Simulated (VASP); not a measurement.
# KCaI3 (Cmmm) in VASP: a series of runs, part 2 of 2

VASP 6.6.1. Earlier steps stand in the parts before.

### Step 3. Single point, PBE (shear xy strain +4.0%)

The input, INCAR:

```
PREC = Accurate ; ENCUT = 520
EDIFF = 1E-7 ; ISMEAR = -1
SIGMA = 0.02 ; LREAL = False
LASPH = True ; NELM = 100
ALGO = Normal ; ISIF = 2
LWAVE = False ; LCHARG = True
GGA = PE ; LELF = True
LVHAR = True ; NBANDS = 28
```

The input, KPOINTS:

```
Automatic mesh
0
Gamma
  4 4 4
```

The input, POSCAR:

```
KCaI3
1.0
    6.1410212709      0.1228204254      0.0000000000
    0.1228204254      6.1410212709      0.0000000000
    0.0000000000      0.0000000000      6.1410212709
K Ca I
1 1 3
Direct
    0.0000000000      0.0000000000      0.0000000000
    0.5000000000      0.5000000000      0.5000000000
    0.5000000000      0.5000000000      0.0000000000
    0.5000000000      0.0000000000      0.5000000000
    0.0000000000      0.5000000000      0.5000000000
```

Potentials or basis: VASP PAW PBE potentials, release 64 (K_sv, Ca_sv, I).

Command:

```console
$ cat potpaw_PBE.64/K_sv/POTCAR potpaw_PBE.64/Ca_sv/POTCAR potpaw_PBE.64/I/POTCAR > POTCAR
$ mpirun -np 1 vasp_std > vasp.out
```

OUTCAR:

```text
PREC = Accurate
   ENCUT = 520
   EDIFF = 1E-7
   ISMEAR = -1
   LREAL = False
   LASPH = True
   NELM = 100
   ISIF = 2
   GGA = PE

 ion  position               nearest neighbor table
   1  0.000  0.000  0.000-
   2  0.500  0.500  0.500-   3 3.07   3 3.07   5 3.07   4 3.07   4 3.07   5 3.07
   3  0.500  0.500  0.000-   2 3.07   2 3.07
   4  0.500  0.000  0.500-   2 3.07   2 3.07
   5  0.000  0.500  0.500-   2 3.07   2 3.07

  LATTYP: Found a base centered orthorhombic cell.
 ALAT       =     8.5110212568
 B/A-ratio  =     1.0408163265
 C/A-ratio  =     0.7215375318

  Lattice vectors:

 A1 = (  -0.1228204254,  -6.1410212709,   0.0000000000)
 A2 = (   6.1410212709,   0.1228204254,   0.0000000000)
 A3 = (   0.0000000000,   0.0000000000,   6.1410212709)

Analysis of symmetry for initial positions (statically):
=====================================================================
 Subroutine PRICEL returns:
 Original cell was already a primitive cell.

 Routine SETGRP: Setting up the symmetry group for a
 base centered orthorhombic supercell.

 Subroutine GETGRP returns: Found  8 space group operations
 (whereof  8 operations were pure point group operations)
 out of a pool of  8 trial point group operations.

The static configuration has the point symmetry D_2h.

Analysis of symmetry for dynamics (positions and initial velocities):
=====================================================================
 Subroutine PRICEL returns:
 Original cell was already a primitive cell.

 Routine SETGRP: Setting up the symmetry group for a
 base centered orthorhombic supercell.

 Subroutine GETGRP returns: Found  8 space group operations
 (whereof  8 operations were pure point group operations)
 out of a pool of  8 trial point group operations.
[... 118 lines left out ...]
   ISMEAR =    -1;   SIGMA  =   0.02  broadening in eV -4-tet -1-fermi 0-gaus
   EFERMI_NEDOS =   21; number of points for ismear=-14 and -15
   IALGO  =     38    algorithm
   IMIX   =      4    mixing-type and parameters
     AMIX     =   0.40;   BMIX     =  1.00
     AMIX_MAG =   1.60;   BMIX_MAG =  1.00
  volume/ion in A,a.u.               =      46.30       312.45
  Fermi-wavevector in a.u.,A,eV,Ry     =   0.911826  1.723102 11.312255  0.831427
  Thomas-Fermi vector in A             =   2.036151
   LORBIT       =      0    0 simple, 1 ext, 2 COOP (PROOUT), +10 PAW based schemes
   GGA     = PE    functional components
   LHFCALC =     F    Hartree Fock is set to
   AEXX    =    0.0000 exact exchange contribution
   IVDW    =     0    specifies the selected vdW correction
   LEPSILON=     F    determine dielectric tensor
   LRPA    =     F    only Hartree local field effects (RPA)
 non-spin polarized calculation
  energy-cutoff  :      520.00
  volume of cell :      231.50
 maximum number of plane-waves:      6250
 NGX is ok and might be reduce to    48
   NGX = 23   NGY = 23   NGZ = 23

 number of electron      40.0000006 magnetization

 Free energy of the ion-electron system (eV)
  ---------------------------------------------------
  ext. energy  EPLUGINS =         0.00000000
  ---------------------------------------------------
  free energy    TOTEN  =       -15.03926210 eV

  energy without entropy =      -15.03926210  energy(sigma->0) =      -15.03926210

 E-fermi :   0.9775     XC(G=0):  -7.1487

 val. band max:        0.5128704438   @ k =   0.5000   0.5000   0.5000
 cond. band min:       3.7478095193   @ k =   0.0000   0.0000   0.0000
 fundamental gap:      3.2349390755
 Fermi energy:         0.9775179672

 k-point     1 :       0.0000    0.0000    0.0000
  band No.  band energies     occupation
      1     -39.4313      2.00000
      2     -29.4903      2.00000
      3     -20.4619      2.00000
      4     -20.4581      2.00000
      5     -20.4535      2.00000
      6     -12.9403      2.00000
[... 640 lines left out ...]
     27       5.9400      0.00000
     28       7.5796      0.00000

------------------------ aborting loop because EDIFF is reached ----------------------------------------

  FORCE on cell =-STRESS in cart. coord.  units (eV):
  Direction    XX          YY          ZZ          XY          YZ          ZX
  --------------------------------------------------------------------------------------
  -------------------------------------------------------------------------------------
  Total        0.4450571      0.4450571      0.4369043     -0.2727757      0.0000000      0.0000000
  in kB        3.0801954      3.0801954      3.0237705     -1.8878530      0.0000000      0.0000000
  external PRESSURE =       3.0613871 kB  Pullay stress =       0.0000000 kB

 VOLUME and BASIS-vectors are now :
 -----------------------------------------------------------------------------
  energy-cutoff  :      520.00
  volume of cell :      231.50
      direct lattice vectors                 reciprocal lattice vectors
     6.141021271  0.122820425  0.000000000     0.162904526 -0.003258091  0.000000000
     0.122820425  6.141021271  0.000000000    -0.003258091  0.162904526  0.000000000
     0.000000000  0.000000000  6.141021271     0.000000000  0.000000000  0.162839364

 POSITION                                       TOTAL-FORCE (eV/Angst)
 -----------------------------------------------------------------------------------
      0.00000      0.00000      0.00000         0.000000      0.000000      0.000000
      3.13192      3.13192      3.07051        -0.000000      0.000000      0.000000
      3.13192      3.13192      0.00000        -0.000000      0.000000      0.000000
      3.07051      0.06141      3.07051         0.000000      0.000000      0.000000
      0.06141      3.07051      3.07051         0.000000      0.000000      0.000000
 -----------------------------------------------------------------------------------
    total drift:                                0.000000     -0.000000     -0.000000

  FREE ENERGIE OF THE ION-ELECTRON SYSTEM (eV)
  ---------------------------------------------------
  free  energy   TOTEN  =       -15.0392620958 eV

  energy  without entropy=      -15.0392620958  energy(sigma->0) =      -15.03926210
```

OSZICAR:

```text
N       E                     dE             d eps       ncg     rms          rms(c)
DAV:   1     0.291079126339E+03    0.29108E+03   -0.16902E+04  1192   0.120E+03
DAV:   2     0.765480255287E+01   -0.28342E+03   -0.27816E+03  1504   0.279E+02
DAV:   3    -0.143135783674E+02   -0.21968E+02   -0.21904E+02  1792   0.691E+01
DAV:   4    -0.152779013498E+02   -0.96432E+00   -0.96002E+00  2024   0.134E+01
DAV:   5    -0.153068435936E+02   -0.28942E-01   -0.28939E-01  1700   0.154E+00    0.456E+00
DAV:   6    -0.151156081445E+02    0.19124E+00   -0.23500E-01  1532   0.200E+00    0.301E+00
DAV:   7    -0.150404968186E+02    0.75111E-01   -0.38596E-01  1556   0.260E+00    0.820E-01
DAV:   8    -0.150392225356E+02    0.12743E-02   -0.29417E-02  1896   0.765E-01    0.170E-01
DAV:   9    -0.150392620533E+02   -0.39518E-04   -0.10603E-03  1632   0.170E-01    0.873E-02
DAV:  10    -0.150392527167E+02    0.93366E-05   -0.11331E-03  1368   0.155E-01    0.236E-02
DAV:  11    -0.150392588645E+02   -0.61478E-05   -0.93383E-05  1824   0.369E-02    0.105E-02
DAV:  12    -0.150392614314E+02   -0.25669E-05   -0.49391E-06  1516   0.110E-02    0.341E-03
DAV:  13    -0.150392618807E+02   -0.44924E-06   -0.88904E-07  1592   0.503E-03    0.920E-04
DAV:  14    -0.150392620164E+02   -0.13575E-06   -0.14418E-07  1132   0.217E-03    0.482E-04
DAV:  15    -0.150392620958E+02   -0.79352E-07   -0.11802E-08   836   0.697E-04
   1 F= -.15039262E+02 E0= -.15039262E+02  d E =-.672434E-11
```

stdout:

```text
POSCAR found type information on POSCAR K CaI
 POSCAR found :  3 types and       5 ions
 scaLAPACK will be used
 LDA part: xc-table for (Slater+PW92), standard interpolation
 POSCAR, INCAR and KPOINTS ok, starting setup
 FFT: planning ... GRIDC
 FFT: planning ... GRID_SOFT
 FFT: planning ... GRID
 WAVECAR not read
 entering main loop
```

Run time: 90 s. Hardware: 1 thread of Intel Xeon Platinum 8488C (Sapphire Rapids), shared host; peak memory 0.4 GiB.

What came out:

```yaml
Free_energy: -15.0393 eV
Pressure: 0.3 GPa
Band_gap_on_the_k_mesh: 3.23 eV (least direct gap 3.49 eV)
```

Caveat: the cell differs from its parent crystal (shear xy strain +4.0%); spin-orbit coupling is left out, which moves the levels of the heavy elements.
